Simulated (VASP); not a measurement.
# MoW (Pm-3m) in VASP: further runs, part 3 of 3

VASP 6.6.1.

**5. Relaxation of cell and atoms, PBE**

This run uses another cell than the first one, of 17.66 Å³/atom, 1.107 times its volume.

Contents of INCAR:

```
ALGO = Normal ; EDIFF = 1E-6
EDIFFG = -0.04 ; ENCUT = 600
GGA = PE ; IBRION = 2
ISIF = 3 ; ISMEAR = 0
LASPH = True ; LCHARG = False
LREAL = False ; LWAVE = False
NELM = 100 ; NSW = 90
PREC = Accurate ; SIGMA = 0.1
```

Contents of KPOINTS:

```
k-points
0
Gamma
  6 6 6
```

Contents of POSCAR:

```
MoW
1.0
    3.2809570700      0.0000000000      0.0000000000
    0.0000000000      3.2809570700      0.0000000000
    0.0000000000      0.0000000000      3.2809570700
Mo W
1 1
Direct
    0.5000000000      0.5000000000      0.5000000000
    0.0000000000      0.0000000000      0.0000000000
```

Potentials or basis: VASP PAW PBE potentials, release 64 (Mo_sv, W_sv).

Started as:

```console
> cat potpaw_PBE.64/Mo_sv/POTCAR potpaw_PBE.64/W_sv/POTCAR > POTCAR
> mpirun -np 1 vasp_std > vasp.out
```

OUTCAR:

```text
EDIFF = 1E-6
   EDIFFG = -0.04
   ENCUT = 600
   GGA = PE
   IBRION = 2
   ISIF = 3
   ISMEAR = 0
   LASPH = True
   LREAL = False
   NELM = 100
   NSW = 90
   PREC = Accurate

 ion  position               nearest neighbor table
   1  0.500  0.500  0.500-   2 2.84   2 2.84   2 2.84   2 2.84   2 2.84   2 2.84   2 2.84   2 2.84

   2  0.000  0.000  0.000-   1 2.84   1 2.84   1 2.84   1 2.84   1 2.84   1 2.84   1 2.84   1 2.84

  LATTYP: Found a simple cubic cell.
 ALAT       =     3.2809570700

  Lattice vectors:

 A1 = (   3.2809570700,   0.0000000000,   0.0000000000)
 A2 = (   0.0000000000,   3.2809570700,   0.0000000000)
 A3 = (   0.0000000000,   0.0000000000,   3.2809570700)

Analysis of symmetry for initial positions (statically):
=====================================================================
 Subroutine PRICEL returns:
 Original cell was already a primitive cell.

 Routine SETGRP: Setting up the symmetry group for a
 simple cubic supercell.

 Subroutine GETGRP returns: Found 48 space group operations
 (whereof 48 operations were pure point group operations)
 out of a pool of 48 trial point group operations.

The static configuration has the point symmetry O_h .

Analysis of symmetry for dynamics (positions and initial velocities):
=====================================================================
 Subroutine PRICEL returns:
 Original cell was already a primitive cell.

 Routine SETGRP: Setting up the symmetry group for a
 simple cubic supercell.

 Subroutine GETGRP returns: Found 48 space group operations
 (whereof 48 operations were pure point group operations)
 out of a pool of 48 trial point group operations.

The dynamic configuration has the point symmetry O_h .

 Subroutine INISYM returns: Found 48 space group operations
 (whereof 48 operations are pure point group operations),
 and found     1 'primitive' translations

----------------------------------------------------------------------------------------

                                     Primitive cell

  volume of cell :      35.3185

  direct lattice vectors                    reciprocal lattice vectors
     3.280957070  0.000000000  0.000000000     0.304789114  0.000000000  0.000000000
     0.000000000  3.280957070  0.000000000     0.000000000  0.304789114  0.000000000
     0.000000000  0.000000000  3.280957070     0.000000000  0.000000000  0.304789114

  length of vectors
     3.280957070  3.280957070  3.280957070     0.304789114  0.304789114  0.304789114

  position of ions in fractional coordinates (direct lattice)
     0.500000000  0.500000000  0.500000000
     0.000000000  0.000000000  0.000000000

  ion indices of the primitive-cell ions
   primitive index   ion index
                 1           1
                 2           2

----------------------------------------------------------------------------------------

 KPOINTS: k-points

Automatic generation of k-mesh.
 Grid dimensions read from file:
 generate k-points for:    6    6    6

 Generating k-lattice:

  Cartesian coordinates                     Fractional coordinates (reciprocal lattice)
     0.050798186  0.000000000  0.000000000     0.166666667  0.000000000  0.000000000
     0.000000000  0.050798186  0.000000000     0.000000000  0.166666667  0.000000000
     0.000000000  0.000000000  0.050798186     0.000000000  0.000000000  0.166666667

  Length of vectors
     0.050798186  0.050798186  0.050798186

  Shift w.r.t. Gamma in fractional coordinates (k-lattice)
     0.000000000  0.000000000  0.000000000

 Subroutine IBZKPT returns following result:
 ===========================================

 Found     20 irreducible k-points:

 Following reciprocal coordinates:
            Coordinates               Weight
  0.000000  0.000000  0.000000      1.000000
  0.166667  0.000000  0.000000      6.000000
  0.333333  0.000000  0.000000      6.000000
  0.500000  0.000000  0.000000      3.000000
  0.166667  0.166667  0.000000     12.000000
  0.333333  0.166667  0.000000     24.000000
[... 12 lines left out ...]
  0.500000  0.500000  0.333333      6.000000
  0.500000  0.500000  0.500000      1.000000
   k-points           NKPTS =     20   k-points in BZ     NKDIM =     20   number of bands    NBANDS=     18
   number of dos      NEDOS =    301   number of ions     NIONS =      2
   total plane-waves  NPLWV =  21952
   dimension x,y,z NGX =    28 NGY =   28 NGZ =   28
   dimension x,y,z NGXF=    56 NGYF=   56 NGZF=   56
   ions per type =               1   1
   NGX,Y,Z   is equivalent  to a cutoff of  14.19, 14.19, 14.19 a.u.
   NGXF,Y,Z  is equivalent  to a cutoff of  28.38, 28.38, 28.38 a.u.
 SYSTEM =  unknown system
   PREC   = accura    normal or accurate (medium, high low for compatibility)
   ISTART =      0    job   : 0-new  1-cont  2-samecut
   ICHARG =      2    charge: 1-file 2-atom 10-const
   ISPIN  =      1    spin polarized calculation?
   LNONCOLLINEAR =      F non collinear calculations
   LSORBIT =      F    spin-orbit coupling
   LASPH  =      T    aspherical Exc in radial PAW
   ENCUT  =  600.0 eV  44.10 Ry    6.64 a.u.   6.55  6.55  6.55*2*pi/ulx,y,z
   NELM   =    100;   NELMIN=  2; NELMDL= -5     # of ELM steps
   EDIFF  = 0.1E-05   stopping-criterion for ELM
   LREAL  =      F    real-space projection
   EDIFFG = -.4E-01   stopping-criterion for IOM
   NSW    =     90    number of steps for IOM
   IBRION =      2    ionic relax: 0-MD 1-quasi-New 2-CG
   NFREE  =      1    steps in history (QN), initial steepest desc. (CG)
   ISIF   =      3    stress and relaxation
   ISYM   =      2    0-nonsym 1-usesym 2-fastsym
   POTIM  = 0.5000    time-step for ionic-motion
   TEBEG  =    0.0;   TEEND  =   0.0 temperature during run
   PSTRESS=    0.0 pullay stress
   NELECT =      28.0000    total number of electrons
   NUPDOWN=      -1.0000    fix difference up-down
   EMIN   =  10.00;   EMAX   =-10.00  energy-range for DOS
   EFERMI =   0.00;   METHOD = LEGACY
   ISMEAR =     0;   SIGMA  =   0.10  broadening in eV -4-tet -1-fermi 0-gaus
   EFERMI_NEDOS =   21; number of points for ismear=-14 and -15
   IALGO  =     38    algorithm
   IMIX   =      4    mixing-type and parameters
     AMIX     =   0.40;   BMIX     =  1.00
     AMIX_MAG =   1.60;   BMIX_MAG =  1.00
  volume/ion in A,a.u.               =      17.66       119.17
  Fermi-wavevector in a.u.,A,eV,Ry     =   1.515166  2.863249 31.235287  2.295729
  Thomas-Fermi vector in A             =   2.624726
   LORBIT       =      0    0 simple, 1 ext, 2 COOP (PROOUT), +10 PAW based schemes
   GGA     = PE    functional components
   LHFCALC =     F    Hartree Fock is set to
   AEXX    =    0.0000 exact exchange contribution
   IVDW    =     0    specifies the selected vdW correction
   LEPSILON=     F    determine dielectric tensor
   LRPA    =     F    only Hartree local field effects (RPA)
 conjugate gradient relaxation of ions
 non-spin polarized calculation
 Gauss-broadening in eV      SIGMA  =   0.10
  energy-cutoff  :      600.00
  volume of cell :       35.32
 maximum number of plane-waves:      1208
 NGX is ok and might be reduce to    28
   NGX = 13   NGY = 13   NGZ = 13

--------------------------------------- Ionic step        1  -------------------------------------------

 number of electron      28.0000004 magnetization

 Free energy of the ion-electron system (eV)
  ---------------------------------------------------
  ext. energy  EPLUGINS =         0.00000000
  ---------------------------------------------------
  free energy    TOTEN  =       -23.67882724 eV

  energy without entropy =      -23.67345591  energy(sigma->0) =      -23.67614157

------------------------ aborting loop because EDIFF is reached ----------------------------------------

  FORCE on cell =-STRESS in cart. coord.  units (eV):
  Direction    XX          YY          ZZ          XY          YZ          ZX
  --------------------------------------------------------------------------------------
  -------------------------------------------------------------------------------------
  Total       -5.0513087     -5.0513087     -5.0513087      0.0000000      0.0000000     -0.0000000
  in kB     -229.1463002   -229.1463002   -229.1463002      0.0000000      0.0000000     -0.0000000
  external PRESSURE =    -229.1463002 kB  Pullay stress =       0.0000000 kB
[... 129 lines left out ...]
  energy  without entropy=      -23.9394491807  energy(sigma->0) =      -23.94131833

--------------------------------------- Ionic step        5  -------------------------------------------

 number of electron      28.0000000 magnetization

 Free energy of the ion-electron system (eV)
  ---------------------------------------------------
  ext. energy  EPLUGINS =         0.00000000
  ---------------------------------------------------
  free energy    TOTEN  =       -23.94355158 eV

  energy without entropy =      -23.93988198  energy(sigma->0) =      -23.94171678

 E-fermi :  11.8163     XC(G=0): -13.4376

 val. band max:       11.8134313744   @ k =   0.5000   0.5000   0.1667
 cond. band min:      11.9979191456   @ k =   0.5000   0.1667   0.0000
 fundamental gap:      0.1844877712
 Fermi energy:        11.8163385954

 k-point     1 :       0.0000    0.0000    0.0000
  band No.  band energies     occupation
      1     -62.3838      2.00000
      2     -49.1872      2.00000
      3     -26.5433      2.00000
      4     -26.5433      2.00000
      5     -26.5433      2.00000
      6     -23.1199      2.00000
[... 10 lines left out ...]
     17      16.2862      0.00000
     18      16.2862      0.00000
[... 426 lines left out ...]
  FREE ENERGIE OF THE ION-ELECTRON SYSTEM (eV)
  ---------------------------------------------------
  free  energy   TOTEN  =       -23.9435515763 eV

  energy  without entropy=      -23.9398819759  energy(sigma->0) =      -23.94171678

 reached required accuracy - stopping structural energy minimisation
```

Run time: 86 s. Hardware: 1 thread of Intel Xeon Platinum 8259CL at 2.50GHz (Skylake/Cascade Lake), shared host; peak memory 0.18 GiB.

Results:

* Free energy: -23.9436 eV
* Relaxed volume: 15.97 Å³/atom
* Relaxed cell: a = 3.173 Å, b = 3.173 Å, c = 3.173 Å, α = 90.00°, β = 90.00°, γ = 90.00°
* Space group after relaxing (to 0.05 Å): Pm-3m (No. 221)
* Energy gained by relaxing: 132.4 meV/atom
* Ionic steps: 5
* Pressure after relaxing: 0.0 GPa
* Band gap on the k mesh: none (metal or under the smearing width)

Step by step:
```tsv
step	energy change (eV)	largest force (eV/Å)	pressure (GPa)	volume (Å³)
1	0.0000	0.0000	-22.91	35.32
2	2.6648	0.0000	150.83	23.92
3	-0.2611	0.0000	-3.14	32.30
4	-0.2644	0.0000	-1.01	32.05
5	-0.2647	0.0000	0.03	31.93
```

Final structure:
```
Mo W
1.0
     3.17260    0.00000    0.00000
     0.00000    3.17260    0.00000
     0.00000    0.00000    3.17260
Mo W
1 1
Direct
  0.50000 0.50000 0.50000
  0.00000 0.00000 0.00000
```

**6. The runs side by side**

| task | cell | k mesh | cutoff (eV) | gap on the mesh (eV) | pressure (GPa) | relaxed volume (Å³/atom) |
| --- | --- | --- | --- | --- | --- | --- |
| single point | Pm-3m, 15.95 Å³/atom | 18 × 18 × 18 | 520 | none | 0.5 | - |
| relaxation of cell and atoms | relaxed | 18 × 18 × 18 | 600 | none | 0.0 | 15.98 |
| single point | Pm-3m, 15.94 Å³/atom | 6 × 6 × 6 | 520 | none | 0.5 | - |
| relaxation of cell and atoms | relaxed | 6 × 6 × 6 | 600 | none | 0.0 | 15.97 |

Alike in all rows: level PBE; potentials or basis VASP PAW PBE potentials, release 64 (Mo_sv, W_sv); no spin polarisation; smearing gaussian 0.1 eV.

Absolute energies hang on the potentials; compare differences alone.
